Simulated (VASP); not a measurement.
Band gaps of CsH (space group Pm-3m) from VASP (PAW), without and with spin-orbit coupling. Semilocal levels are at their own relaxed cell, hybrids and mBJ at PBE's; 0.00 means no gap at that level.  Unless said otherwise, spin-orbit coupling is left out, though it shifts the bands of the heavy elements here.

The cell of the PBEsol run:

CsH is taken in the cubic space group Pm-3m (No. 221), the CsCl type structure, Pearson symbol cP2. Conventional cell: a = b = c = 3.7242 Å, α = β = γ = 90.00°. Cs on 1a is surrounded by 8 H at 3.225 Å (cubic). H on 1b has 8 Cs at 3.225 Å (cubic). (Neighbours: up to the widest gap in distance over summed covalent radii, below 1.35, at either atom; cation-cation and far metal-metal contacts left out.)

```csv
level,gap without SOC (eV),gap with SOC (eV)
PBEsol,2.49,(withheld)
```

Problem. Complete the blanks.

Solution. 
- PBEsol, gap with SOC (eV): 2.48

Only levels that ran to the end are used. Left out are those held back, those with too coarse a band path, GW runs whose mesh misses a band edge, hybrids' fits of cells that aren't cubic and levels without matching references; a question may draw on a part of the rest.

The structure comes from a computed database's CsH entry (Pm-3m); how it stands against other phases isn't given here. It was relaxed first, which changed the volume by -7 %. Symmetry was kept, so distortions that lower it aren't found.
